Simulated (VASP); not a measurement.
Computed with LDA (Ceperley-Alder, Perdew-Zunger), VASP's LDA PAW potentials (set 64) (plane waves; VASP).

A VASP calculation is set up with these files.

KPOINTS:
```
Automatic mesh
0
G
3 3 3
0.5 0.5 0.5
```

**INCAR**
```
SYSTEM = SrF2
PREC = Accurate
NSW = 50   ! most ionic steps
ALGO = Normal
ISIF = 3
LASPH = .True.
ENCUT = 240
LCHARG = .False.
SIGMA = 0.5   ! width (eV)
IBRION = 2
NELM = 100
LREAL = .False.   ! projection in real space or not
ISMEAR = 0
EDIFF = 1E-6
LMAXMIX = 4
EDIFFG = -0.01
LWAVE = .False.
```

File POSCAR:
```
SrF2
1.0
  0.0000000000   2.8842090000   2.8842090000
  2.8842090000   0.0000000000   2.8842090000
  2.8842090000   2.8842090000   0.0000000000
Sr F
1 2
direct
  0.0000000000   0.0000000000   0.0000000000
  0.7500000000   0.7500000000   0.7500000000
  0.2500000000   0.2500000000   0.2500000000
```

POTCAR, in this order: Sr_sv F (LDA.64 set). Program: vasp_std.

The run wrote:

OUTCAR:
```
 ion  position               nearest neighbor table
   1  0.000  0.000  0.000-   2 2.50   2 2.50   2 2.50   2 2.50   3 2.50   3 2.50   3 2.50   3 2.50
  LATTYP: Found a face centered cubic cell.
 ALAT       =     5.7684180000
 Subroutine PRICEL returns:
 Original cell was already a primitive cell.
 Subroutine GETGRP returns: Found 48 space group operations
The static configuration has the point symmetry O_h .
The dynamic configuration has the point symmetry O_h .
 Subroutine INISYM returns: Found 48 space group operations
 Subroutine IBZKPT returns following result:
 Found      6 irreducible k-points:

 Following reciprocal coordinates:
            Coordinates               Weight
  0.166667  0.166667  0.166667      8.000000
  0.500000  0.166667  0.166667     24.000000
 -0.166667  0.166667  0.166667     24.000000
  0.500000  0.500000  0.166667     24.000000
 -0.166667  0.500000  0.166667     24.000000
  0.500000  0.500000  0.500000      4.000000
   k-points           NKPTS =      6   k-points in BZ     NKDIM =      6   number of bands    NBANDS=     16
   number of dos      NEDOS =    301   number of ions     NIONS =      3
   total plane-waves  NPLWV =  13824
   dimension x,y,z NGX =    24 NGY =   24 NGZ =   24
   dimension x,y,z NGXF=    48 NGYF=   48 NGZF=   48
   ions per type =               1   2
   PREC   = accura    normal or accurate (medium, high low for compatibility)
   ISTART =      0    job   : 0-new  1-cont  2-samecut
   ICHARG =      2    charge: 1-file 2-atom 10-const
   ISPIN  =      1    spin polarized calculation?
   LNONCOLLINEAR =      F non collinear calculations
   LSORBIT =      F    spin-orbit coupling
   INIWAV =      1    electr: 0-lowe 1-rand  2-diag
   ENCUT  =  240.0 eV  17.64 Ry    4.20 a.u.   5.15  5.15  5.15*2*pi/ulx,y,z
   NELM   =    100;   NELMIN=  2; NELMDL= -5     # of ELM steps
   EDIFF  = 0.1E-05   stopping-criterion for ELM
   LREAL  =      F    real-space projection
   NLSPLINE    = F    spline interpolate recip. space projectors
   LMAXMIX     =    4 max onsite mixed and CHGCAR
...
```

### OSZICAR
```
       N       E                     dE             d eps       ncg     rms          rms(c)
DAV:   1     0.742375119866E+02    0.74238E+02   -0.93579E+03   200   0.809E+02
DAV:   2    -0.178765530302E+02   -0.92114E+02   -0.91523E+02   248   0.216E+02
DAV:   3    -0.201101304280E+02   -0.22336E+01   -0.22318E+01   280   0.360E+01
DAV:   4    -0.201468690636E+02   -0.36739E-01   -0.36738E-01   248   0.352E+00
DAV:   5    -0.201483671655E+02   -0.14981E-02   -0.14981E-02   288   0.458E-01    0.186E+01
DAV:   6    -0.194532427030E+02    0.69512E+00   -0.13840E-01   232   0.337E+00    0.112E+01
DAV:   7    -0.191083339267E+02    0.34491E+00   -0.30984E-01   248   0.520E+00    0.440E-01
DAV:   8    -0.191117619708E+02   -0.34280E-02   -0.18990E-02   264   0.861E-01    0.249E-01
DAV:   9    -0.191125457841E+02   -0.78381E-03   -0.46704E-04   200   0.158E-01    0.908E-02
DAV:  10    -0.191128244895E+02   -0.27871E-03   -0.21158E-04   232   0.119E-01    0.281E-02
DAV:  11    -0.191128262753E+02   -0.17857E-05   -0.15613E-05   288   0.284E-02    0.142E-02
DAV:  12    -0.191128310945E+02   -0.48192E-05   -0.30748E-06   192   0.120E-02    0.229E-03
DAV:  13    -0.191128309994E+02    0.95128E-07   -0.77051E-08   208   0.219E-03
   1 F= -.19112831E+02 E0= -.19112831E+02  d E =-.191128E+02
       N       E                     dE             d eps       ncg     rms          rms(c)
```

File OUTCAR:
```
------------------------ aborting loop because EDIFF is reached ----------------------------------------
  FORCE on cell =-STRESS in cart. coord.  units (eV):
  Direction    XX          YY          ZZ          XY          YZ          ZX
  --------------------------------------------------------------------------------------
  Total      -40.8461641    -40.8461641    -40.8461641     -0.0000000     -0.0000000      0.0000000
  in kB    -1363.8031241  -1363.8031241  -1363.8031241     -0.0000000     -0.0000000      0.0000000
  external PRESSURE =   -1363.8031241 kB  Pullay stress =       0.0000000 kB
  volume of cell :       47.99
      direct lattice vectors                 reciprocal lattice vectors
     0.000000000  2.884209000  2.884209000    -0.173357756  0.173357756  0.173357756
     2.884209000  0.000000000  2.884209000     0.173357756 -0.173357756  0.173357756
     2.884209000  2.884209000  0.000000000     0.173357756  0.173357756 -0.173357756
 POSITION                                       TOTAL-FORCE (eV/Angst)
 -----------------------------------------------------------------------------------
      0.00000      0.00000      0.00000         0.000000     -0.000000      0.000000
      4.32631      4.32631      4.32631         0.000000      0.000000      0.000000
      1.44210      1.44210      1.44210        -0.000000     -0.000000     -0.000000
 -----------------------------------------------------------------------------------
    total drift:                               -0.000000      0.000000      0.000000
  FREE ENERGIE OF THE ION-ELECTRON SYSTEM (eV)
  ---------------------------------------------------
  free  energy   TOTEN  =       -19.1128309994 eV

  energy  without entropy=      -19.1128309994  energy(sigma->0) =      -19.11283100
```
(Selected blocks of OUTCAR.)

### stdout
```
...
 POSCAR, INCAR and KPOINTS ok, starting setup
 WAVECAR not read
 entering main loop
       N       E                     dE             d eps       ncg     rms          rms(c)
DAV:   1     0.742375119866E+02    0.74238E+02   -0.93579E+03   200   0.809E+02
DAV:   2    -0.178765530302E+02   -0.92114E+02   -0.91523E+02   248   0.216E+02
DAV:   3    -0.201101304280E+02   -0.22336E+01   -0.22318E+01   280   0.360E+01
DAV:   4    -0.201468690636E+02   -0.36739E-01   -0.36738E-01   248   0.352E+00
DAV:   5    -0.201483671655E+02   -0.14981E-02   -0.14981E-02   288   0.458E-01    0.186E+01
DAV:   6    -0.194532427030E+02    0.69512E+00   -0.13840E-01   232   0.337E+00    0.112E+01
DAV:   7    -0.191083339267E+02    0.34491E+00   -0.30984E-01   248   0.520E+00    0.440E-01
DAV:   8    -0.191117619708E+02   -0.34280E-02   -0.18990E-02   264   0.861E-01    0.249E-01
DAV:   9    -0.191125457841E+02   -0.78381E-03   -0.46704E-04   200   0.158E-01    0.908E-02
DAV:  10    -0.191128244895E+02   -0.27871E-03   -0.21158E-04   232   0.119E-01    0.281E-02
DAV:  11    -0.191128262753E+02   -0.17857E-05   -0.15613E-05   288   0.284E-02    0.142E-02
DAV:  12    -0.191128310945E+02   -0.48192E-05   -0.30748E-06   192   0.120E-02    0.229E-03
DAV:  13    -0.191128309994E+02    0.95128E-07   -0.77051E-08   208   0.219E-03
   1 F= -.19112831E+02 E0= -.19112831E+02  d E =-.191128E+02
 curvature:   0.00 expect dE= 0.000E+00 dE for cont linesearch  0.000E+00
 trial: gam= 0.00000 g(F)=  0.485E-47 g(S)=  0.805E+02 ort = 0.000E+00 (trialstep = 0.100E+01)
 search vector abs. value=  0.805E+02
 bond charge predicted
       N       E                     dE             d eps       ncg     rms          rms(c)

 -----------------------------------------------------------------------------
|                                                                             |
|     EEEEEEE  RRRRRR   RRRRRR   OOOOOOO  RRRRRR      ###     ###     ###     |
|     E        R     R  R     R  O     O  R     R     ###     ###     ###     |
|     E        R     R  R     R  O     O  R     R     ###     ###     ###     |
|     EEEEE    RRRRRR   RRRRRR   O     O  RRRRRR       #       #       #      |
|     E        R   R    R   R    O     O  R   R                               |
|     E        R    R   R    R   O     O  R    R      ###     ###     ###     |
|     EEEEEEE  R     R  R     R  OOOOOOO  R     R     ###     ###     ###     |
|                                                                             |
|     ERROR FEXCP: supplied Exchange-correletion table                        |
|      is too small, maximal index : 8111                                     |
|                                                                             |
|       ---->  I REFUSE TO CONTINUE WITH THIS SICK JOB ... BYE!!! <----       |
|                                                                             |
 -----------------------------------------------------------------------------
```

VASP stops with an error: ERROR FEXCP: supplied Exchange-correletion table is too small, maximal index : 8111 ----> I REFUSE TO CONTINUE WITH THIS SICK JOB ... BYE!!! <----

The run did not end as a converged relaxation. At this cut-off the stress carries a Pulay error, which pulls relaxed volumes low.

The structure comes from a computed database's SrF2 entry; how it stands against other phases isn't given here. The cell was not relaxed at this level. The k-mesh is coarse (spacing up to 0.63 per Å, 2π included), so the numbers may not be converged in it. The run is one of a series of settings (EDIFFG = -0.01, ENCUT = 240, GGA removed, IBRION = 2, ISIF = 3, NSW = 50, SIGMA = 0.5, KPOINTS 3×3×3 Γ-centred mesh shifted by (0.5, 0.5, 0.5), POTCAR Sr_sv F (LDA.64 set) against the base run), some of them coarse on purpose.
